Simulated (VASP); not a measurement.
A convergence study with VASP on W (bcc): one setting is varied, all else stays as given below, so the limit is that of these other settings. Each run relaxes cell and ions from the cell shown. The basis is that of the starting cell, so low cut-offs carry a Pulay error.

```yaml
crystal:
  lattice:
    - [-1.58000, 1.58000, 1.58000]
    - [1.58000, -1.58000, 1.58000]
    - [1.58000, 1.58000, -1.58000]
  atoms:
    - { symbol: W, position: [0.00000, 0.00000, 0.00000] }
```

These are PBEsol GGA, VASP's PBE PAW potentials (set 64) (plane waves; VASP) values and carry that method's errors. The tightest run used: 700 eV cut-off, 14×14×14 Γ-centred mesh, first-order Methfessel-Paxton smearing of 0.10 eV, potentials W_sv.

Question: The settings run are ENCUT = 200; ENCUT = 250; ENCUT = 300; ENCUT = 350; ENCUT = 400; ENCUT = 450; ENCUT = 500; ENCUT = 550; ENCUT = 600; ENCUT = 650; ENCUT = 700. From which on does the relaxed volume stay within 0.02 Å³/atom of the tightest run?

Answer: From ENCUT = 350 on: it is off by 0.019 there and by no more than 0.02 in any finer run, while ENCUT = 300 is off by 0.046.
| setting | relaxed volume (Å³/atom) | E (eV/atom) | plane waves | difference judged (Å³/atom) |
|---|---|---|---|---|
| ENCUT = 200 | 15.429 | -13.8087 | 116 | 0.321 |
| ENCUT = 250 | 15.701 | -13.8008 | 150 | 0.050 |
| ENCUT = 300 | 15.705 | -13.7969 | 196 | 0.046 |
| ENCUT = 350 | 15.732 | -13.7954 | 242 | 0.019 |
| ENCUT = 400 | 15.746 | -13.7958 | 321 | 0.005 |
| ENCUT = 450 | 15.747 | -13.7957 | 370 | 0.003 |
| ENCUT = 500 | 15.747 | -13.7955 | 418 | 0.004 |
| ENCUT = 550 | 15.748 | -13.7956 | 476 | 0.003 |
| ENCUT = 600 | 15.750 | -13.7957 | 546 | 0.001 |
| ENCUT = 650 | 15.751 | -13.7957 | 610 | 0.000 |
| ENCUT = 700 | 15.751 | -13.7957 | 682 | 0.000 |

The compound is W in the bcc structure.
